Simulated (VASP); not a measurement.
Set up this calculation in VASP 6.6.1, as the native input.

```
Task                   : single point
Functional             : PBE
Dispersion             : D3(BJ)
Potentials or basis    : VASP PAW PBE potentials, release 64 (Ta_pv, C, F)
Cutoff                 : 520 eV
k mesh                 : 9 × 9 × 1
Occupations            : gaussian, width 0.1 eV
Spin                   : no spin polarisation
Dipole correction      : yes
Further INCAR settings : ALGO = Normal; EDIFF = 1e-06; NBANDS = 28
```

The structure of Ta2CF2 lies in POSCAR:

```
Ta2CF2
1.0
    3.2518000000      0.0000000000      0.0000000000
   -1.6259000000      2.8161414080      0.0000000000
    0.0000000000      0.0000000000     34.0000000000
Ta C F
2 1 2
Direct
    0.3333333333      0.6666666667      0.5385660534
    0.6666666667      0.3333333333      0.4614339466
    0.0000000000      0.0000000000      0.5000000000
    0.0000000000      0.0000000000      0.5684044530
    0.0000000000      0.0000000000      0.4315955470
```

The cell was built by a generator and needn't be a form met in nature.

One way to write it, as run:

INCAR

```
SYSTEM = Ta2CF2
  ALGO = Normal
  DIPOL = 0.5 0.5 0.500
  EDIFF = 1E-6
  ENCUT = 520
  GGA = PE
  IDIPOL = 3
  ISIF = 2
  ISMEAR = 0
  IVDW = 12
  LASPH = .TRUE.
  LCHARG = .FALSE.
  LDIPOL = .TRUE.
  LREAL = .FALSE.
  LWAVE = .FALSE.
  NBANDS = 28
  NELM = 60
  PREC = Accurate
  SIGMA = 0.1
```

KPOINTS

```
k-points
0
G
  9 9 1
  0 0 0
```

Potentials or basis: VASP PAW PBE potentials, release 64 (Ta_pv, C, F).

The run is started by

```bash
$ cat potpaw_PBE.64/Ta_pv/POTCAR potpaw_PBE.64/C/POTCAR potpaw_PBE.64/F/POTCAR > POTCAR
$ mpirun -np 1 vasp_std > vasp.out
```

Results of the run:

The largest force is 5.030 eV/Å and the band gap on the k mesh is none (metal or under the smearing width). The dispersion energy per atom is -0.199 eV.

Run time: 110 s on 1 thread of Intel(R) Xeon(R) Platinum 8375C CPU @ 2.90GHz (Ice Lake), on a shared host, peak memory 0.42 GiB.
